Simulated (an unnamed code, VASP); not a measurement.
# Te2W (WTe2 monolayer) in two plane-wave programs, part 2 of 2

One calculation is typed for both programs; each brings its own data sets and cutoff. How far apart do they land?

VASP 6.6.1 and the unnamed code.

So far: The structure; VASP: band structure, PBE; the unnamed code: band structure, PBE.

## (4) Differences

Known differences besides the PAW data sets themselves: the data sets hold 46 valence electrons in the unnamed code (default PAW (the set named soft_2) files) and 26 in VASP; the cutoff is 420 eV in the unnamed code and 340 eV in VASP. Total energies have different zeros and are not compared.

Both answers:

```tsv
quantity	unnamed code	VASP	difference
gap over the path points (eV)	1.076	1.073	+0.004
```

Forces (eV/Å; atoms numbered as in POSCAR):

```tsv
atom	unnamed code x, y, z	VASP x, y, z
W1	0.000, 0.000, 0.000	0.000, 0.000, 0.000
Te2	0.000, 0.000, 0.081	0.000, 0.000, 0.066
Te3	0.000, 0.000, -0.081	0.000, 0.000, -0.066
```

Levels at points of the path, from each program's valence-band top (eV; 4 filled, then empty):

```tsv
k (reciprocal lattice)	unnamed code	VASP
0.000 0.000 0.000	-1.82 -0.91 -0.91 -0.53 3.06 3.06 3.33	-1.82 -0.91 -0.91 -0.53 3.06 3.06 3.34
0.136 0.000 0.000	-1.61 -1.26 -0.96 -0.58 2.21 2.42 2.86	-1.61 -1.27 -0.96 -0.58 2.21 2.41 2.86
0.318 0.000 0.000	-2.10 -1.63 -1.12 -0.90 1.60 1.94 2.75	-2.10 -1.62 -1.12 -0.90 1.60 1.94 2.75
0.500 0.000 0.000	-2.46 -1.81 -0.98 -0.54 1.73 2.05 2.91	-2.46 -1.80 -0.98 -0.54 1.73 2.05 2.91
0.470 0.061 0.000	-2.54 -1.80 -1.29 -0.46 1.74 2.06 3.04	-2.54 -1.79 -1.29 -0.46 1.74 2.06 3.04
0.409 0.182 0.000	-2.94 -2.63 -1.80 -0.29 1.53 2.34 2.54	-2.94 -2.63 -1.79 -0.29 1.53 2.34 2.54
0.348 0.303 0.000	-3.20 -3.19 -1.89 -0.03 1.11 2.10 2.80	-3.19 -3.19 -1.87 -0.03 1.11 2.09 2.80
0.303 0.303 0.000	-3.21 -3.17 -1.86 -0.10 1.21 2.12 2.66	-3.20 -3.17 -1.84 -0.10 1.21 2.12 2.65
0.182 0.182 0.000	-2.79 -1.91 -1.15 -0.58 1.30 1.95 2.21	-2.79 -1.91 -1.14 -0.58 1.29 1.94 2.21
0.061 0.061 0.000	-1.70 -1.17 -0.87 -0.55 2.53 2.57 3.00	-1.70 -1.18 -0.87 -0.55 2.53 2.57 3.00
```

The forces differ by 6.9 meV/Å r.m.s., which is 22.0 % of the r.m.s. force of 0.03 eV/Å (both taken over all components). Among the levels compared (up to four filled and three empty ones at each point), filled levels agree within 13 meV and empty ones within 5 meV.

## (5) the unnamed code: single point, PBE

With cell and atoms fixed, the geometry can't cause a difference; cores, projectors, grids and the points listed under the comparison can. The cell compared in this pair holds 207.37 Å³, against 130.97 Å³ for the pair before.

The input, input.yaml:

```yaml
crystal:
  lattice:
    - [3.55, 0.0, 0.0]
    - [-1.775, 3.0743901834, 0.0]
    - [0.0, 0.0, 19.0]
  atoms:
    - { symbol: W, position: [0.3333333333, 0.6666666667, 0.5] }
    - { symbol: Te, position: [0.6666666667, 0.3333333333, 0.5953396663] }
    - { symbol: Te, position: [0.6666666667, 0.3333333333, 0.4046603337] }
hamiltonian:
  xc: pbe
  pseudopotentials: { kind: paw }
kpoints:
  mp_grid: { grid: [9, 9, 1] }
scf:
  occupations: { method: gaussian, width: 0.01 }
  n_extra_bands: 4
output:
  forces: true
  eigenvalues: true
```

Started as:

```bash
dft run input.yaml --threads 2 --pin off --max-ram 4608MiB --backend cpu --events-out ev --progress --plain --runs-dir out
```

Numbers of over 12 decimals in the logs are rounded to 6 here.

Output:

```text
[...]
Crystal: 3 atoms, lattice volume = 207.368 Å³
Basis set: ecut = 420 eV, 4005 PW (Γ), exchange–correlation on 48×48×256 points (8 copies of the dense FFT grid, shifted against one another)
Bands: 27, of which v1, the nominal top of the filled ones, is band 23 counted from 1 (22 counted from 0)
Symmetry: 12 space group operations
[...]
k-points: 12 of 81 (time reversal used)
[...]
max |Σ_I F_I| component: 7.40e-17 eV/Å
--- Band table (eV; the first three rows and the last of 12) ---
  k-point 0: bands = [... 19 lower, -0.1628, 0.7493, 0.7493, 1.1368, 4.7199, 4.7199, 4.9905, 4.9905]
  k-point 1: bands = [... 19 lower, -0.0183, 0.5021, 0.7393, 1.1111, 4.1332, 4.1971, 4.6562, 4.9178]
  k-point 2: bands = [... 19 lower, -0.0165, 0.3632, 0.3707, 0.8653, 3.3229, 3.9808, 4.0235, 5.2710]
  k-point 11: bands = [... 19 lower, -1.5427, -1.5352, -0.2352, 1.6585, 2.7350, 3.7384, 4.4994, 5.8939]
[key lines of the parts left out:]
SCF converged after 7 iterations
Free energy (F): -24344.932737 eV
Fermi energy:    2.196738 eV
```

The job ended after 5.1 s (2 threads of Arm Neoverse N1, shared host; peak memory 0.4 GiB; 9.7 s of CPU time).

## (6) VASP: single point, PBE

The same cell, functional, mesh and smearing now go to VASP, with its own data sets and cutoff.

The input, INCAR:

```
SYSTEM = Te2W
PREC = Accurate
ENCUT = 340
EDIFF = 1E-08
NELM = 100
ISMEAR = 0
SIGMA = 0.01
LREAL = .FALSE.
ALGO = Normal
GGA = PE
NBANDS = 19
LASPH = .TRUE.
LORBIT = 11
LWAVE = .TRUE.
LCHARG = .FALSE.
KPAR = 8
```

The input, POSCAR:

```
Te2W
1.0
    3.5500000000      0.0000000000      0.0000000000
   -1.7750000000      3.0743901834      0.0000000000
    0.0000000000      0.0000000000     19.0000000000
W Te
1 2
Direct
    0.3333333333      0.6666666667      0.5000000000
    0.6666666667      0.3333333333      0.5953396663
    0.6666666667      0.3333333333      0.4046603337
```

The input, KPOINTS:

```
Automatic mesh
0
Gamma
9 9 1
0 0 0
```

PAW data sets: W_sv_GW and Te_GW (PBE family, release 64).

Started as:

```bash
mpirun -np 8 vasp_std
```

Output:

```text
[banner, memory and clock lines left out]
running    8 mpi-ranks, on    1 nodes
[...]
[... a notice as in an earlier step ...]

 LDA part: xc-table for (Slater+PW92), standard interpolation
 POSCAR, INCAR and KPOINTS ok, starting setup
[...]
entering main loop
       N       E                     dE             d eps       ncg     rms          rms(c)
DAV:   1     0.183378763437E+03    0.18338E+03   -0.10492E+04   640   0.773E+02
DAV:   2    -0.101109614785E+02   -0.19349E+03   -0.19098E+03   752   0.239E+02
DAV:   3    -0.230699712276E+02   -0.12959E+02   -0.12870E+02   676   0.649E+01
DAV:   4    -0.233323345951E+02   -0.26236E+00   -0.26086E+00   701   0.961E+00
[...]
DAV:  26    -0.215110451685E+02   -0.12822E-06   -0.43223E-09   463   0.285E-04    0.402E-04
DAV:  27    -0.215110451994E+02   -0.30922E-07   -0.12079E-09   363   0.174E-04    0.870E-05
DAV:  28    -0.215110452051E+02   -0.56698E-08   -0.19546E-10   327   0.961E-05
   1 F= -.21511045E+02 E0= -.21511045E+02  d E =-.687194E-48
 writing wavefunctions
```

Parts of OUTCAR (step 6):

```text
  Total       -0.4341510     -0.4341510     -0.3770979      0.0000000      0.0000000      0.0000000
  in kB       -3.3543660     -3.3543660     -2.9135584      0.0000000      0.0000000      0.0000000
  external PRESSURE =      -3.2074301 kB  Pullay stress =       0.0000000 kB

 POSITION                                       TOTAL-FORCE (eV/Angst)
 -----------------------------------------------------------------------------------
     -0.00000      2.04959      9.50000        -0.000000      0.000000      0.000000
      1.77500      1.02480     11.31145         0.000000     -0.000000      0.065988
      1.77500      1.02480      7.68855         0.000000     -0.000000     -0.065988
 -----------------------------------------------------------------------------------
    total drift:                                0.000001     -0.000001     -0.000000

  FREE ENERGIE OF THE ION-ELECTRON SYSTEM (eV)
  ---------------------------------------------------
  free  energy   TOTEN  =       -21.5110452051 eV

  energy  without entropy=      -21.5110452051  energy(sigma->0) =      -21.51104521

[... 1 part as in an earlier step ...]

[... 2 further parts left out ...]
[key lines of the parts left out:]
E-fermi :   0.0740
```

The gap is read on the k-mesh alone, so it is an upper bound where the band edges lie off the mesh.

## (7) Differences

Compared:

```tsv
quantity	unnamed code	VASP	difference
gap on the k mesh (eV)	1.076	1.073	+0.004
```

Forces (eV/Å; atoms numbered as in POSCAR):

```tsv
atom	unnamed code x, y, z	VASP x, y, z
W1	0.000, 0.000, 0.000	0.000, 0.000, 0.000
Te2	0.000, 0.000, 0.081	0.000, 0.000, 0.066
Te3	0.000, 0.000, -0.081	0.000, 0.000, -0.066
```

The forces differ by 7.0 meV/Å r.m.s., which is 22.4 % of the r.m.s. force of 0.03 eV/Å (both taken over all components).

## (8) What came out

```
difference in gap over the path points (band structure, PBE) : 0.0037 eV
r.m.s. force difference (band structure, PBE)                : 6.9 meV/Å
r.m.s. force difference (single point, PBE)                  : 7.0 meV/Å
```

The r.m.s. force difference is 7.0 meV/Å (single point, PBE), within the 12 meV/Å picked in this series as the mark of a large difference. Differences of this kind measure data sets and numerical settings, not the functional's error against experiment.

[Lines on the potential files, build, host, timing and source positions are cut from VASP's logs without a mark.]

[Logs are printed without paths, hosts, clocks, repeated set-up lines and the standing remarks that a program may print on its own settings, such as how far it seeks lower states.]

[Hosts, paths, dates, database ids (printed as entryN), source tags and the programs' standing remarks are cut or masked in the printed files.]
